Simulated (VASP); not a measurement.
Calculation: vdW-DF2, VASP's PBE PAW potentials (set 64) (plane waves; VASP 6.6.1).

A VASP calculation is set up with these files.

### KPOINTS
```
kpoints
0
gamma
 10 10 5
```

INCAR:
```
AGGAC=0.0
ALGO=Normal
EDIFF=1E-7
EDIFFG=-0.01
ENCUT=520
GGA=ML
IBRION=2
ISIF=4
ISMEAR=1
LASPH=.TRUE.
LCHARG=.FALSE.
LMAXMIX=4
LREAL=.FALSE.
LUSE_VDW=.TRUE.
LWAVE=.FALSE.
NELM=100
NSW=30
PREC=Accurate
SIGMA=0.1
SYSTEM=TiSe2
ZAB_VDW=-1.8867
```

**POSCAR**
```
TiSe2
1.0
  1.8362026875  -3.1803964258   0.0000000000
  1.8362026875   3.1803964258   0.0000000000
  0.0000000000   0.0000000000   6.3818473138
Ti Se
1 2
Cart
  0.0000000000   0.0000000000   0.0000000000
  1.8362026875   1.0601342622   1.5502298021
  1.8362026875  -1.0601342622   4.8316175117
```

POTCAR, in this order: Ti_sv Se (PBE.64 set). Program: vasp_std.

What does the run give for the energy per atom (σ→0), band gap (on the k-mesh)?

```yaml
energy per atom (σ→0): -3.662 eV/atom
band gap (on the k-mesh): none (metal, semimetal or under 0.01 eV)
```

**OSZICAR**
```
...
       N       E                     dE             d eps       ncg     rms          rms(c)
DAV:   1    -0.109862827596E+02   -0.93802E-04   -0.32095E-03  1920   0.681E-01    0.517E-02
DAV:   2    -0.109862718318E+02    0.10928E-04   -0.80880E-04  2232   0.181E-01    0.530E-02
DAV:   3    -0.109862336214E+02    0.38210E-04   -0.44465E-04  2536   0.137E-01    0.229E-02
DAV:   4    -0.109862231499E+02    0.10471E-04   -0.41493E-05  2352   0.419E-02    0.372E-03
DAV:   5    -0.109862229000E+02    0.24991E-06   -0.15005E-06  2040   0.105E-02    0.178E-03
DAV:   6    -0.109862228300E+02    0.70007E-07   -0.18174E-07  1416   0.306E-03
   2 F= -.10986223E+02 E0= -.10986276E+02  d E =-.338534E-04
```

The compound is TiSe2 in the 1T layered structure. This run relaxes it. Symmetry was kept, so distortions that lower it aren't found.
